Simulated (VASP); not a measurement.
Calculation: HSE06 screened hybrid, VASP's PBE PAW potentials (set 64) (plane waves; VASP).

The input files of a VASP run:

### KPOINTS
```
Automatic mesh
0
Gamma
1 1 1
0 0 0
```

INCAR:
```
SYSTEM = Hf32O63
PREC = Normal
ENCUT = 400
EDIFF = 1E-5
NELM = 50
ALGO = Normal
LREAL = Auto
LASPH = .TRUE.
ISMEAR = 0
SIGMA = 0.05
GGA = PE
LMAXMIX = 6
LWAVE = .FALSE.
LCHARG = .FALSE.
NELMIN = 4
ISYM = 0
HFSCREEN = 0.2
AEXX = 0.25
LHFCALC = .TRUE.
PRECFOCK = Fast
ISIF = 0
```

### POSCAR
```
Hf32O63
1
   10.2706259136     0.0000000000    -0.0142666466
    0.0000000000    10.3806340934     0.0000000000
   -1.7810476476     0.0000000000    10.4743597843
Hf O
32 63
Direct
  0.1389513002   0.2278558589   0.3535467207
  0.3612659236   0.2714458319   0.1461534863
  0.3622845930   0.4782988721   0.3959671065
  0.1379351305   0.0215961131   0.1034648209
  0.1385328374   0.2280058439   0.8529287503
  0.3645828271   0.2754672154   0.6431118163
  0.3614793190   0.4788353220   0.8951368955
  0.1389363547   0.0220323815   0.6041655306
  0.1382640202   0.7283872448   0.3534648502
  0.3612840209   0.7712359786   0.1466964499
  0.3616763907   0.9780898535   0.3965236218
  0.1379729800   0.5215642355   0.1035191179
  0.1379382284   0.7287070702   0.8538050411
  0.3613246042   0.7714835735   0.6464951091
  0.3615051938   0.9783564141   0.8960226550
  0.1393584972   0.5223708249   0.6041415879
  0.6377268216   0.2280217804   0.3549906646
  0.8614472206   0.2711072940   0.1470128481
  0.8624618200   0.4777698161   0.3968797942
  0.6377554833   0.0217766638   0.1039886275
  0.6389710894   0.2289703052   0.8529813921
  0.8619948287   0.2719092952   0.6464593579
  0.8619300715   0.4784184816   0.8967663334
  0.6383010551   0.0213497779   0.6037121890
  0.6378134254   0.7270772484   0.3547092083
  0.8610582818   0.7713240558   0.1469227308
  0.8620568904   0.9780335763   0.3971886447
  0.6380966086   0.5211301756   0.1041016534
  0.6379054507   0.7276095930   0.8540007009
  0.8611074176   0.7711737310   0.6467672098
  0.8616298817   0.9780155026   0.8970067091
  0.6371386736   0.5199926559   0.6038869535
  0.2304388983   0.3710644189   0.4906578839
  0.2755330805   0.1290877972   0.0105238016
  0.2758700105   0.1209169219   0.2604153495
  0.2228366601   0.3779312774   0.2384117663
  0.0337056752   0.1647999206   0.1739532308
  0.4650678289   0.3337530754   0.3288241534
  0.4661059052   0.4139846495   0.0756184532
  0.0341440196   0.0846036681   0.4235394057
  0.2244592961   0.3714623732   0.9883742090
  0.2763431463   0.1290185138   0.5105848546
  0.2754021720   0.1206310249   0.7607322446
  0.2250379125   0.3787435851   0.7382885423
  0.0336277703   0.1653446202   0.6731886725
  0.4679204325   0.3385610698   0.8211196662
  0.0335587472   0.0847730449   0.9234473842
  0.2241855109   0.8713924392   0.4897332431
  0.2757805214   0.6287906353   0.0101699829
  0.2748922443   0.6219614844   0.2598400706
  0.2242416019   0.8790590532   0.2395803476
  0.0331863080   0.6650971222   0.1731368845
  0.4650520260   0.8322798784   0.3283511627
  0.4657982126   0.9156315787   0.0771614773
  0.0345504845   0.5838390953   0.4232090269
  0.2239562528   0.8713921149   0.9895940910
  0.2754375369   0.6293398075   0.5103631885
  0.2750368169   0.6219120320   0.7606934658
  0.2240820210   0.8782142548   0.7396705662
  0.0336525969   0.6651409409   0.6730806453
  0.4661399246   0.8344765913   0.8266071417
  0.4659915683   0.9158705995   0.5781312553
  0.0339326479   0.5843163842   0.9230964318
  0.7243417620   0.3712655976   0.4904092017
  0.7754411224   0.1285614494   0.0108357726
  0.7753438099   0.1209647522   0.2610510571
  0.7242872948   0.3783126023   0.2403141778
  0.5338443711   0.1658747311   0.1736832301
  0.9668065570   0.3343983524   0.3273296980
  0.9655709821   0.4152480478   0.0771051657
  0.5347024817   0.0821283436   0.4221013683
  0.7239075634   0.3709353333   0.9895882222
  0.7757010637   0.1287092507   0.5108755036
  0.7752907980   0.1209863986   0.7609583714
  0.7234962232   0.3787100886   0.7391527053
  0.5358661911   0.1706679861   0.6686079867
  0.9656462979   0.3345837293   0.8266450774
  0.9671613783   0.4149971016   0.5767137498
  0.5333092306   0.0859207267   0.9220069212
  0.7240481762   0.8708799942   0.4901655537
  0.7752135003   0.6283122452   0.0110787681
  0.7754382507   0.6207675310   0.2611748283
  0.7233163740   0.8782991041   0.2402725779
  0.5333369134   0.6640560675   0.1747103826
  0.9658178614   0.8343572694   0.3270296797
  0.9657208741   0.9151474325   0.0771287471
  0.5335214629   0.5812736006   0.4259374871
  0.7237263492   0.8709027552   0.9899937796
  0.7741075163   0.6282634401   0.5107767817
  0.7755770684   0.6215133493   0.7614737764
  0.7234639148   0.8784417744   0.7397906415
  0.5315380023   0.6610260285   0.6741703180
  0.9655292021   0.8343775512   0.8269773380
  0.9659824931   0.9154662126   0.5775641357
  0.5334708430   0.5850835933   0.9245918193
```

POTCAR, in this order: Hf O (PBE.64 set). Program: vasp_gam. Read from the step before: WAVECAR.

What VASP printed:

**OSZICAR**
```
       N       E                     dE             d eps       ncg     rms          rms(c)
DAV:   1    -0.115815220685E+04   -0.11582E+04   -0.41811E+01   640   0.115E+01    0.270E+01
DAV:   2    -0.115811231483E+04    0.39892E-01   -0.17547E+00   840   0.212E+00    0.221E+01
DAV:   3    -0.115799025835E+04    0.12206E+00   -0.43736E-01   656   0.935E-01    0.146E+01
DAV:   4    -0.115796657856E+04    0.23680E-01   -0.45314E-02   688   0.367E-01    0.905E+00
DAV:   5    -0.115795782784E+04    0.87507E-02   -0.12827E-02   704   0.225E-01    0.553E+00
DAV:   6    -0.115795616434E+04    0.16635E-02   -0.31231E-03   672   0.110E-01    0.339E+00
DAV:   7    -0.115795581591E+04    0.34843E-03   -0.77675E-04   784   0.492E-02    0.209E+00
DAV:   8    -0.115795582953E+04   -0.13620E-04   -0.25003E-04   736   0.298E-02    0.128E+00
DAV:   9    -0.115795588786E+04   -0.58338E-04   -0.42223E-05   616   0.132E-02    0.781E-01
DAV:  10    -0.115795593507E+04   -0.47207E-04   -0.15901E-05   408   0.902E-03    0.472E-01
DAV:  11    -0.115795596772E+04   -0.32649E-04   -0.70509E-06   376   0.516E-03    0.287E-01
DAV:  12    -0.115795598820E+04   -0.20484E-04   -0.21727E-06   352   0.283E-03    0.175E-01
DAV:  13    -0.115795600080E+04   -0.12596E-04   -0.11719E-06   352   0.215E-03    0.107E-01
DAV:  14    -0.115795600844E+04   -0.76359E-05   -0.47758E-07   352   0.129E-03
   1 F= -.11579560E+04 E0= -.11579560E+04  d E =-.360330E-13
```

**OUTCAR**
```
------------------------ aborting loop because EDIFF is reached ----------------------------------------
  volume of cell :     1116.47
      direct lattice vectors                 reciprocal lattice vectors
    10.270625914  0.000000000 -0.014266647     0.097388052  0.000000000  0.016559748
     0.000000000 10.380634093  0.000000000     0.000000000  0.096333229  0.000000000
    -1.781047648  0.000000000 10.474359784     0.000132648  0.000000000  0.095493784
 POSITION                                       TOTAL-FORCE (eV/Angst)
 -----------------------------------------------------------------------------------
      0.79743      2.36529      3.70119        -0.172829     -0.025326     -0.092868
      3.45012      2.81778      1.52571         0.168003      0.034860      0.097063
      3.01565      4.96505      4.14233         0.140411     -0.031568      0.043084
      1.23240      0.22418      1.08176        -0.187560      0.045006     -0.090825
     -0.09629      2.36685      8.93191        -0.177092     -0.017899     -0.102958
      2.59908      2.85952      6.73098         0.080623     -0.053520      0.108144
      2.11834      4.97061      9.37083         0.195926     -0.048568      0.092462
      0.35092      0.22871      6.32626        -0.181948      0.037988     -0.094281
      0.79052      7.56112      3.70035        -0.186299     -0.041758     -0.091435
      3.44934      8.00592      1.53140         0.196076     -0.001132      0.128499
      3.00842     10.15319      4.14817         0.184032     -0.004221      0.114307
      1.23270      5.41417      1.08233        -0.195363      0.017136     -0.094921
     -0.10396      7.56444      8.94109        -0.198791     -0.035059     -0.114000
      2.55959      8.00849      6.76647         0.178814      0.026359      0.097898
      2.11703     10.15596      9.38011         0.189742     -0.008411      0.082697
      0.35529      5.42254      6.32601        -0.181347      0.021543     -0.100141
      5.91760      2.36701      3.70920        -0.191204     -0.030058     -0.111355
      8.58577      2.81427      1.52758         0.184704      0.028775      0.103414
      8.15116      4.95955      4.14476         0.196080     -0.030992      0.103353
      6.36494      0.22606      1.08012        -0.193102      0.032819     -0.087211
      5.04343      2.37686      8.92532        -0.213390      0.007480     -0.123194
      7.70185      2.82259      6.75895         0.198510      0.030044      0.101559
      7.25538      4.96629      9.38076         0.196924     -0.024691      0.100023
      5.48051      0.22162      6.31439        -0.200509      0.030969     -0.103800
      5.91899      7.54752      3.70625        -0.192751     -0.020404     -0.104275
      8.58193      8.00683      1.52664         0.201930      0.015774      0.103433
      8.14645     10.15261      4.14800         0.199475     -0.016740      0.104828
      6.36824      5.40966      1.08129        -0.200781      0.009142     -0.099418
      5.03067      7.55305      8.93601        -0.189333     -0.035769     -0.098422
      7.69219      8.00527      6.76219         0.194433      0.021554      0.101811
      7.25187     10.15242      9.38328         0.201777     -0.025782      0.096946
      5.46826      5.39785      6.31624        -0.120237      0.115348     -0.107363
      1.49287      3.85188      5.13604         0.074271     -0.025150     -0.023518
      2.81115      1.34001      0.10630        -0.138448      0.002742     -0.003700
      2.36955      1.25519      2.72375        -0.140123     -0.015723      0.001070
      1.86405      3.92317      2.49403         0.143179      0.000168     -0.017726
      0.03636      1.71073      1.82157         0.046526      0.023050      0.067277
      4.19089      3.46457      3.43759        -0.022430     -0.036742     -0.115966
      4.65252      4.29742      0.78541        -0.046229      0.023175     -0.072773
     -0.40366      0.87824      4.43582         0.049756     -0.025995      0.074976
      0.54500      3.85601     10.34938         0.132157     -0.014065     -0.007245
      1.92884      1.33929      5.34411        -0.149043     -0.006870     -0.033461
      1.47365      1.25223      7.96425        -0.157751     -0.052508      0.036768
      0.99635      3.93160      7.72989         0.122472      0.040801      0.006260
     -0.85360      1.71638      7.05074         0.044399      0.024108      0.078325
      3.34338      3.51448      8.59403        -0.054874     -0.030585     -0.059702
     -1.30003      0.88000      9.67204         0.055761     -0.026787      0.069656
      1.43029      9.04561      5.12644         0.143023     -0.007314     -0.005732
      2.81433      6.52725      0.10259        -0.142742      0.018973      0.007113
      2.36053      6.45635      2.71774        -0.136882      0.014104     -0.025448
      1.87640      9.12519      2.50625         0.136089      0.004235     -0.003392
      0.03248      6.90413      1.81302         0.048095      0.028593      0.080833
      4.19157      8.63959      3.43263        -0.035697     -0.002660     -0.080300
      4.64661      9.50484      0.80157        -0.044331      0.014917     -0.073486
     -0.39890      6.06062      4.43235         0.042061     -0.008663      0.074913
      0.53766      9.04560     10.36217         0.137211     -0.014407      0.001808
      1.91993      6.53295      5.34180        -0.156342      0.036842      0.004951
      1.46997      6.45584      7.96385        -0.130825     -0.016030      0.000003
      0.98407      9.11642      7.74438         0.138643      0.013188      0.001026
     -0.85316      6.90458      7.04961         0.049494      0.025900      0.086469
      3.31532      8.66240      8.65153        -0.051684     -0.013514     -0.069313
      3.75635      9.50732      6.04891        -0.042898      0.015801     -0.085573
     -1.29557      6.06557      9.66836         0.041634     -0.017299      0.082972
      6.56600      3.85397      5.12639         0.147785     -0.032396     -0.007075
      7.94497      1.33455      0.10243        -0.131700      0.010712      0.003666
      7.49832      1.25569      2.72328        -0.129792     -0.013361      0.000091
      7.01087      3.92712      2.50680         0.142406      0.009470     -0.007959
      5.17358      1.72188      1.81160         0.051311      0.002884      0.068850
      9.34672      3.47127      3.41478        -0.057800     -0.017720     -0.077394
      9.77969      4.31054      0.79385        -0.048196      0.020054     -0.087575
      4.73995      0.85254      4.41361         0.039385      0.002326      0.080992
      5.67248      3.85054     10.35498         0.140602     -0.021269     -0.009816
      7.05704      1.33608      5.34003        -0.136267      0.013308      0.002717
      6.60742      1.25592      7.95949        -0.137735     -0.013041      0.003540
      6.11429      3.93125      7.73183         0.150054      0.007215      0.017284
      4.31286      1.77164      6.99560         0.051683     -0.054464      0.113400
      8.44550      3.47319      8.64480        -0.051184     -0.014657     -0.082695
      8.90620      4.30793      6.02691        -0.059509      0.018936     -0.081960
      3.83528      0.89191      9.64982         0.049905     -0.031998      0.079416
      6.56342      9.04029      5.12384         0.140006     -0.020261      0.006208
      7.94220      6.52228      0.10498        -0.130557      0.017248      0.007419
      7.49907      6.44396      2.72458        -0.136416     -0.008784      0.003277
      7.00097      9.11730      2.50638         0.145557      0.006083     -0.002732
      5.16654      6.89332      1.82237         0.046804      0.024893      0.084684
      9.33710      8.66116      3.41165        -0.054712     -0.019286     -0.077106
      9.78119      9.49981      0.79410        -0.052667      0.022194     -0.081028
      4.72098      6.03399      4.45381         0.077274      0.022657      0.065227
      5.66990      9.04052     10.35923         0.143304     -0.009256      0.002102
      7.04085      6.52177      5.33902        -0.111146      0.024512     -0.008645
      6.60944      6.45170      7.96489        -0.130098     -0.010558      0.021127
      6.11282      9.11878      7.73851         0.145676      0.008426     -0.000250
      4.25850      6.86187      7.05392         0.071372      0.077743      0.088928
      8.44370      8.66137      8.64828        -0.047165     -0.019275     -0.069915
      8.89258      9.50312      6.03583        -0.059470      0.013519     -0.087279
      3.83234      6.07354      9.67690         0.051899     -0.011036      0.072360
 -----------------------------------------------------------------------------------
    total drift:                               -0.086164     -0.084861      0.192348
  FREE ENERGIE OF THE ION-ELECTRON SYSTEM (eV)
  ---------------------------------------------------
  free  energy   TOTEN  =     -1157.9560084353 eV

  energy  without entropy=    -1157.9560084353  energy(sigma->0) =    -1157.95600844
...
```
(Selected blocks of OUTCAR.)

The supercell is sampled at Γ alone, which is coarse: total energies, pressure and levels can be off, energies of defects by several tenths of an eV.

The cell is a supercell of monoclinic HfO2 (P2_1/c), the stable phase at ambient conditions, with one neutral oxygen vacancy. The cell's shape comes from a PBE relaxation. The run is not spin-polarised, so no state with unpaired spins was tried.
